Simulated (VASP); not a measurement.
Computed with r2SCAN meta-GGA, VASP's PBE PAW potentials (set 64) (plane waves; VASP 6.6.1).

VASP ran on this input.

File POSCAR:
```
CoF2
1
    4.6114578020     0.0000000000     0.0000000000
    0.0000000000     4.6114578020     0.0000000000
    0.0000000000     0.0000000000     3.1831904311
Co F
2 4
Direct
  0.0000000000   1.0000000000   0.0000000000
  0.5000000000   0.5000000000   0.5000000000
  0.3036469306   0.3036469306   0.0000000000
  0.6963530694   0.6963530694   0.0000000000
  0.1963530694   0.8036469306   0.5000000000
  0.8036469306   0.1963530694   0.5000000000
```

INCAR:
```
# general
SYSTEM   =  CoF2
PREC     =  Accurate
ENCUT    =  520   # plane-wave cut-off (eV)
LREAL    =  .FALSE.   # projection in real space or not
LASPH    =  .TRUE.   # aspherical one-centre terms

# electronic loop
EDIFF    =  1E-6   # SCF stop (eV)
NELM     =  100   # most electronic steps
ALGO     =  Normal
LMAXMIX  =  4   # l cut-off of mixed one-centre charges
LMIXTAU  =  .TRUE.

# smearing
ISMEAR   =  0   # Gaussian
SIGMA    =  0.05   # width (eV)

# functional
METAGGA  =  R2SCAN

# spin
ISPIN    =  2

# ions
IBRION   =  2
NSW      =  60   # most ionic steps
ISIF     =  3
EDIFFG   =  -0.02

# output
LWAVE    =  .FALSE.
LCHARG   =  .FALSE.
LORBIT   =  10
```

KPOINTS:
```
Automatic mesh
0
Gamma
5 5 6
0 0 0
```

POTCAR, in this order: Co F (PBE.64 set). Program: vasp_std. The INCAR's line for the spin-polarised start is left out here.

Energy and stress use the plane-wave basis of the starting cell. The run has a spin-polarised start. The run ended ferromagnetic. Other spin orders were not tried in this run.

Q: Estimate the energy per atom (σ→0), cell moment, volume per atom.

A: 
```json
{
  "energy per atom (σ→0)": "-8.720 eV/atom",
  "cell_moment": "6.00 μB",
  "volume_per_atom": "11.52 Å³/atom"
}
```

### OSZICAR
```
...
       N       E                     dE             d eps       ncg     rms          rms(c)
DAV:   1    -0.523229803206E+02   -0.25488E-03   -0.84926E-02  2880   0.215E+00    0.147E-01
DAV:   2    -0.523229814777E+02   -0.11571E-05   -0.29589E-03  3182   0.463E-01    0.869E-02
DAV:   3    -0.523229503035E+02    0.31174E-04   -0.15972E-04  3102   0.127E-01    0.482E-02
DAV:   4    -0.523229813930E+02   -0.31089E-04   -0.46829E-05  3098   0.653E-02    0.181E-02
DAV:   5    -0.523229900191E+02   -0.86262E-05   -0.70225E-06  3054   0.271E-02    0.659E-03
DAV:   6    -0.523229909456E+02   -0.92644E-06   -0.15598E-06  2008   0.116E-02
   5 F= -.52322991E+02 E0= -.52322991E+02  d E =-.265748E-03  mag=     6.0000
```

The structure comes from a computed database's CoF2 entry (P4_2/mnm); how it stands against other phases isn't given here. This run relaxes it. Symmetry was kept, so distortions that lower it aren't found. The start is the result of an earlier pass.
